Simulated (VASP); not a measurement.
Wanted: the native input for a VASP 6.6.1 run.

* Task: single point
* Functional: LDA
* Potentials or basis: VASP PAW LDA potentials, release 64 (Fe, Cl)
* Cutoff: 520 eV
* k mesh: 4 × 4 × 4
* Occupations: gaussian, width 0.05 eV
* Spin: no spin polarisation
* Hubbard terms: Fe d U = 7.0 eV
* Dipole correction: no
* Further INCAR settings: ALGO = Normal; EDIFF = 1e-06; NBANDS = 22

The structure of FeCl3 lies in POSCAR:

```
FeCl3
1.0
    4.9425175000      0.0000000000      0.0000000000
    0.0000000000      4.9425175000      0.0000000000
    0.0000000000      0.0000000000      4.9425175000
Fe Cl
1 3
Direct
    0.0000000000      0.0000000000      0.0000000000
    0.5000000000      0.0000000000      0.0000000000
    0.0000000000      0.0000000000      0.5000000000
    0.0000000000      0.5000000000      0.0000000000
```

The cell comes from a database or a generator and needn't be the stable form of this composition.

The input as run:

INCAR

```
SYSTEM = FeCl3
ALGO     = Normal         ! electronic algorithm
EDIFF    = 1E-6           ! SCF threshold, eV
ENCUT    = 520            ! plane-wave cutoff, eV
ISIF     = 2              ! what is computed and relaxed
ISMEAR   = 0              ! smearing method
LASPH    = .TRUE.         ! aspherical terms in the spheres
LCHARG   = .FALSE.        ! write CHGCAR
LDAU     = .TRUE.         ! DFT+U
LDAUJ    = 0 0          
LDAUL    = 2 -1           ! shell
LDAUPRINT= 1            
LDAUTYPE = 2            
LDAUU    = 7 0            ! U, eV
LMAXMIX  = 4              ! l up to which the mixer works
LREAL    = .FALSE.        ! projectors in reciprocal space
LWAVE    = .FALSE.        ! write WAVECAR
NBANDS   = 22             ! bands
NELM     = 150            ! most SCF steps
PREC     = Accurate       ! precision mode
SIGMA    = 0.05           ! smearing width, eV
```

KPOINTS

```
k-points
0
G
  4 4 4
  0 0 0
```

Potentials or basis: VASP PAW LDA potentials, release 64 (Fe, Cl).

Command:

```bash
$ cat potpaw_LDA.64/Fe/POTCAR potpaw_LDA.64/Cl/POTCAR > POTCAR
$ mpirun -np 1 vasp_std > vasp.out
```

It gave:

```
Pressure               : -6.5 GPa
Band gap on the k mesh : none (metal or under the smearing width)
```

Caveat: an odd number of electrons without spin polarisation forces a metal; a magnetic or distorted state may lie lower; the run has no spin polarisation; U without spin polarisation on a metal has little footing.

Run time: 26 s on 1 thread of Intel(R) Xeon(R) Platinum 8488C (Sapphire Rapids), with other jobs on the host, peak memory 0.2 GiB.
